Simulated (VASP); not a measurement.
# LaTl in VASP: further runs

The runs below take LaTl through single point, with PBEsol.

All numbers are computed with VASP 6.6.1; they aren't measurements. Logs are shortened: lines on timing, memory, paths and dates and some standing lists are left out, and cuts for length are marked.

## Step 1: The cell of the first run

Symmetry: Pm-3m, No. 221, cubic system. Conventional cell: a = 3.969 Å, b = 3.969 Å, c = 3.969 Å, α = 90.00°, β = 90.00°, γ = 90.00°. Within 4.5 Å of La (site symmetry m-3m) lie 8 Tl at 3.44 Å and 6 La at 3.97 Å. Tl (site symmetry m-3m) has 8 La at 3.44 Å and 6 Tl at 3.97 Å within 4.5 Å.

## Step 2: Single point, PBEsol (31.25 Å³/atom)

Contents of INCAR:

```
  PREC = Accurate
  ENCUT = 520
  EDIFF = 1E-6
  ISMEAR = 0
  SIGMA = 0.05
  LREAL = False
  LASPH = True
  NELM = 100
  ALGO = Fast
  ISIF = 2
  LWAVE = False
  LCHARG = False
  GGA = PS
  NBANDS = 19
```

Contents of KPOINTS:

```
regular mesh
0
Gamma
  8 8 8
```

Contents of POSCAR:

```
LaTl
1.0
    3.9686282882      0.0000000000      0.0000000000
    0.0000000000      3.9686282882      0.0000000000
    0.0000000000      0.0000000000      3.9686282882
La Tl
1 1
Direct
    0.0000000000      0.0000000000      0.0000000000
    0.5000000000      0.5000000000      0.5000000000
```

Potentials or basis: VASP PAW PBE potentials, release 64 (La, Tl_d).

Run with:

```bash
cat potpaw_PBE.64/La/POTCAR potpaw_PBE.64/Tl_d/POTCAR > POTCAR
mpirun -np 1 vasp_std > vasp.out
```

OUTCAR:

```text
PREC = Accurate
   ENCUT = 520
   EDIFF = 1E-6
   ISMEAR = 0
   LREAL = False
   LASPH = True
   NELM = 100
   ISIF = 2
   GGA = PS

 ion  position               nearest neighbor table
   1  0.000  0.000  0.000-   2 3.44   2 3.44   2 3.44   2 3.44   2 3.44   2 3.44   2 3.44   2 3.44

   2  0.500  0.500  0.500-   1 3.44   1 3.44   1 3.44   1 3.44   1 3.44   1 3.44   1 3.44   1 3.44

  LATTYP: Found a simple cubic cell.
 ALAT       =     3.9686282882

  Lattice vectors:

 A1 = (   3.9686282882,   0.0000000000,   0.0000000000)
 A2 = (   0.0000000000,   3.9686282882,   0.0000000000)
 A3 = (   0.0000000000,   0.0000000000,   3.9686282882)

Analysis of symmetry for initial positions (statically):
=====================================================================
 Subroutine PRICEL returns:
 Original cell was already a primitive cell.

 Routine SETGRP: Setting up the symmetry group for a
 simple cubic supercell.

 Subroutine GETGRP returns: Found 48 space group operations
 (whereof 48 operations were pure point group operations)
 out of a pool of 48 trial point group operations.

The static configuration has the point symmetry O_h .

Analysis of symmetry for dynamics (positions and initial velocities):
=====================================================================
 Subroutine PRICEL returns:
 Original cell was already a primitive cell.

 Routine SETGRP: Setting up the symmetry group for a
 simple cubic supercell.

 Subroutine GETGRP returns: Found 48 space group operations
 (whereof 48 operations were pure point group operations)
 out of a pool of 48 trial point group operations.

The dynamic configuration has the point symmetry O_h .

 Subroutine INISYM returns: Found 48 space group operations
 (whereof 48 operations are pure point group operations),
 and found     1 'primitive' translations

----------------------------------------------------------------------------------------

                                     Primitive cell

  volume of cell :      62.5059

  direct lattice vectors                    reciprocal lattice vectors
     3.968628288  0.000000000  0.000000000     0.251976231  0.000000000  0.000000000
     0.000000000  3.968628288  0.000000000     0.000000000  0.251976231  0.000000000
     0.000000000  0.000000000  3.968628288     0.000000000  0.000000000  0.251976231

  length of vectors
     3.968628288  3.968628288  3.968628288     0.251976231  0.251976231  0.251976231

  position of ions in fractional coordinates (direct lattice)
[... 79 lines left out ...]
   EDIFF  = 0.1E-05   stopping-criterion for ELM
   LREAL  =      F    real-space projection
   EDIFFG = 0.1E-04   stopping-criterion for IOM
   NSW    =      0    number of steps for IOM
   IBRION =     -1    ionic relax: 0-MD 1-quasi-New 2-CG
   NFREE  =      0    steps in history (QN), initial steepest desc. (CG)
   ISIF   =      2    stress and relaxation
   ISYM   =      2    0-nonsym 1-usesym 2-fastsym
   POTIM  = 0.5000    time-step for ionic-motion
   TEBEG  =    0.0;   TEEND  =   0.0 temperature during run
   PSTRESS=    0.0 pullay stress
   NELECT =      24.0000    total number of electrons
   NUPDOWN=      -1.0000    fix difference up-down
   EMIN   =  10.00;   EMAX   =-10.00  energy-range for DOS
   EFERMI =   0.00;   METHOD = LEGACY
   ISMEAR =     0;   SIGMA  =   0.05  broadening in eV -4-tet -1-fermi 0-gaus
   EFERMI_NEDOS =   21; number of points for ismear=-14 and -15
   IALGO  =     68    algorithm
   IMIX   =      4    mixing-type and parameters
     AMIX     =   0.40;   BMIX     =  1.00
     AMIX_MAG =   1.60;   BMIX_MAG =  1.00
  volume/ion in A,a.u.               =      31.25       210.91
  Fermi-wavevector in a.u.,A,eV,Ry     =   1.189885  2.248556 19.263472  1.415825
  Thomas-Fermi vector in A             =   2.325982
   LORBIT       =      0    0 simple, 1 ext, 2 COOP (PROOUT), +10 PAW based schemes
   GGA     = PS    functional components
   LHFCALC =     F    Hartree Fock is set to
   AEXX    =    0.0000 exact exchange contribution
   IVDW    =     0    specifies the selected vdW correction
   LEPSILON=     F    determine dielectric tensor
   LRPA    =     F    only Hartree local field effects (RPA)
 non-spin polarized calculation
 RMM-DIIS sequential band-by-band and
 Gauss-broadening in eV      SIGMA  =   0.05
  energy-cutoff  :      520.00
  volume of cell :       62.51
 maximum number of plane-waves:      1743
 NGX is ok and might be reduce to    30
   NGX = 15   NGY = 15   NGZ = 15

 number of electron      24.0000003 magnetization

 Free energy of the ion-electron system (eV)
  ---------------------------------------------------
  ext. energy  EPLUGINS =         0.00000000
  ---------------------------------------------------
  free energy    TOTEN  =        -8.88838393 eV

  energy without entropy =       -8.88647608  energy(sigma->0) =       -8.88743000

 E-fermi :   7.6470     XC(G=0): -10.2123

 val. band max:        7.6420128510   @ k =   0.5000   0.0000   0.0000
 cond. band min:       7.6929637845   @ k =   0.3750   0.1250   0.0000
 fundamental gap:      0.0509509335
 Fermi energy:         7.6469962566

 k-point     1 :       0.0000    0.0000    0.0000
  band No.  band energies     occupation
      1     -25.3270      2.00000
      2      -8.8123      2.00000
      3      -8.8123      2.00000
      4      -8.8123      2.00000
      5      -3.6608      2.00000
      6      -3.6608      2.00000
[... 505 lines left out ...]
      6      -3.5807      2.00000
[... 11 lines left out ...]
     18       9.5867      0.00000
     19       9.6493      0.00000

 [... further k-points ...]

------------------------ aborting loop because EDIFF is reached ----------------------------------------

  FORCE on cell =-STRESS in cart. coord.  units (eV):
  Direction    XX          YY          ZZ          XY          YZ          ZX
  --------------------------------------------------------------------------------------
  -------------------------------------------------------------------------------------
  Total       -0.7773818     -0.7773818     -0.7773818      0.0000000     -0.0000000      0.0000000
  in kB      -19.9261628    -19.9261628    -19.9261628      0.0000000     -0.0000000      0.0000000
  external PRESSURE =     -19.9261628 kB  Pullay stress =       0.0000000 kB

 VOLUME and BASIS-vectors are now :
 -----------------------------------------------------------------------------
  energy-cutoff  :      520.00
  volume of cell :       62.51
      direct lattice vectors                 reciprocal lattice vectors
     3.968628288  0.000000000  0.000000000     0.251976231  0.000000000  0.000000000
     0.000000000  3.968628288  0.000000000     0.000000000  0.251976231  0.000000000
     0.000000000  0.000000000  3.968628288     0.000000000  0.000000000  0.251976231

 POSITION                                       TOTAL-FORCE (eV/Angst)
 -----------------------------------------------------------------------------------
      0.00000      0.00000      0.00000         0.000000      0.000000      0.000000
      1.98431      1.98431      1.98431         0.000000      0.000000      0.000000
 -----------------------------------------------------------------------------------
    total drift:                                0.000000      0.000000      0.000000

  FREE ENERGIE OF THE ION-ELECTRON SYSTEM (eV)
  ---------------------------------------------------
  free  energy   TOTEN  =        -8.8883839296 eV

  energy  without entropy=       -8.8864760756  energy(sigma->0) =       -8.88743000
```

It took 1.9 min on 1 thread of Intel Xeon 8259CL, shared host; peak memory 0.21 GiB.

What came out:

| Quantity | Value |
| --- | --- |
| Free energy | -8.8884 eV |
| Pressure | -2.0 GPa |
| Band gap on the k mesh | zero (bands 12 and 13 overlap by 2.52 eV) |

Caveat: the PAW data sets were made with another functional, which shifts forces and pressure a little; spin-orbit coupling is left out, which moves the levels of the heavy elements.

## Step 3: Single point, PBEsol (atom 1 (La) moved 0.08 Å along z)

Contents of INCAR:

```
SYSTEM = LaTl
ALGO = Normal
EDIFF = 1E-7
ENCUT = 520
GGA = PS
ISIF = 2
ISMEAR = 0
LASPH = .True.
LCHARG = .True.
LELF = .True.
LREAL = .False.
LVHAR = .True.
LWAVE = .False.
NBANDS = 19
NELM = 100
PREC = Accurate
SIGMA = 0.05
```

Contents of KPOINTS:

```
k-points
0
Gamma
  8 8 8
  0 0 0
```

Contents of POSCAR:

```
LaTl
1.0
    3.9170818266      0.0000000000      0.0000000000
    0.0000000000      3.9170818266      0.0000000000
    0.0000000000      0.0000000000      3.9170818266
La Tl
1 1
Direct
    0.0000000000      0.0000000000      0.0204233671
    0.5000000000      0.5000000000      0.5000000000
```

Potentials or basis: VASP PAW PBE potentials, release 64 (La, Tl_d).

Run with:

```bash
cat potpaw_PBE.64/La/POTCAR potpaw_PBE.64/Tl_d/POTCAR > POTCAR
mpirun -np 1 vasp_std > vasp.out
```

It took 2.3 min on 1 thread of Intel Xeon 8259CL, shared host; peak memory 0.26 GiB.

Results (log left out):

```
Free energy            : -8.8983 eV
Pressure               : 0.0 GPa
Largest force          : 0.138 eV/Å
Band gap on the k mesh : zero (bands 12 and 13 overlap by 2.61 eV)
```

Forces on the atoms (eV/Å):
```
La   0.000  0.000 -0.138
Tl   0.000  0.000  0.138
```

Levels at points of the mesh, in eV from the Fermi level:
| k point | band 8 | band 9 | band 10 | band 11 | band 12 | band 13 | band 14 | band 15 | band 16 | band 17 |
| --- | --- | --- | --- | --- | --- | --- | --- | --- | --- | --- |
| (0.00, 0.00, 0.00) | -11.22 | -11.22 | -8.04 | -0.29 | -0.27 | 1.53 | 1.53 | 1.54 | 1.83 | 1.83 |
| (0.50, 0.00, 0.00) | -11.20 | -11.14 | -6.04 | -3.13 | -0.04 | 0.57 | 0.58 | 1.65 | 1.77 | 1.92 |
| (0.00, 0.00, 0.50) | -11.20 | -11.14 | -6.04 | -3.13 | -0.04 | 0.58 | 0.58 | 1.65 | 1.77 | 1.92 |
| (0.50, 0.50, 0.00) | -11.28 | -11.04 | -6.33 | -0.40 | -0.40 | 0.26 | 1.58 | 1.78 | 1.78 | 2.14 |
| (0.00, 0.50, 0.50) | -11.28 | -11.04 | -6.32 | -0.42 | -0.41 | 0.29 | 1.57 | 1.78 | 1.79 | 2.14 |
| (0.50, 0.50, 0.50) | -11.03 | -11.03 | -4.71 | -2.47 | -2.47 | -2.45 | 1.86 | 1.86 | 1.86 | 2.09 |

Caveat: the cell differs from its parent crystal (atom 1 (La) moved 0.08 Å along z); the PAW data sets were made with another functional, which shifts forces and pressure a little; spin-orbit coupling is left out, which moves the levels of the heavy elements.
